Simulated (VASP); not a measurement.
OSZICAR of a VASP run on In8As6Sb2 (ordered alloy cell):

OSZICAR:
```
       N       E                     dE             d eps       ncg     rms          rms(c)
DAV:   1     0.133225090869E+04    0.13323E+04   -0.53173E+04   516   0.150E+03
DAV:   2     0.138051917450E+03   -0.11942E+04   -0.11626E+04   516   0.418E+02
DAV:   3    -0.467690760486E+02   -0.18482E+03   -0.17705E+03   598   0.189E+02
DAV:   4    -0.601338038464E+02   -0.13365E+02   -0.13081E+02   600   0.499E+01
DAV:   5    -0.608080336392E+02   -0.67423E+00   -0.67219E+00   704   0.101E+01    0.134E+01
DAV:   6    -0.590459813061E+02    0.17621E+01   -0.36240E+00   660   0.129E+01    0.645E+00
DAV:   7    -0.589343961881E+02    0.11159E+00   -0.18495E+00   728   0.416E+00    0.199E+00
DAV:   8    -0.589415713948E+02   -0.71752E-02   -0.23992E-01   652   0.304E+00    0.967E-01
DAV:   9    -0.589436059925E+02   -0.20346E-02   -0.23013E-02   648   0.750E-01    0.660E-01
DAV:  10    -0.589458946391E+02   -0.22886E-02   -0.98801E-03   638   0.419E-01    0.282E-01
DAV:  11    -0.589467332774E+02   -0.83864E-03   -0.20555E-03   672   0.152E-01    0.160E-01
DAV:  12    -0.589468656046E+02   -0.13233E-03   -0.26248E-04   596   0.552E-02    0.591E-02
DAV:  13    -0.589468674971E+02   -0.18925E-05   -0.42899E-05   664   0.341E-02    0.113E-02
DAV:  14    -0.589468718912E+02   -0.43941E-05   -0.71995E-06   432   0.796E-03    0.635E-03
DAV:  15    -0.589468725752E+02   -0.68402E-06   -0.11014E-06   356   0.433E-03
   1 F= -.58946873E+02 E0= -.58942052E+02  d E =-.964139E-02
```

Question: Which electronic solver shows in the log?

Answer: It is blocked Davidson (ALGO = Normal, or the opening steps of other solvers). The INCAR had ALGO = Normal.

Question: Can the final energy be trusted as converged?

Answer: Self-consistency was reached. It stopped with EDIFF = 1E-6, NELM = 100 (PBE GGA, plane waves, VASP's PBE PAW potentials (set 64)).
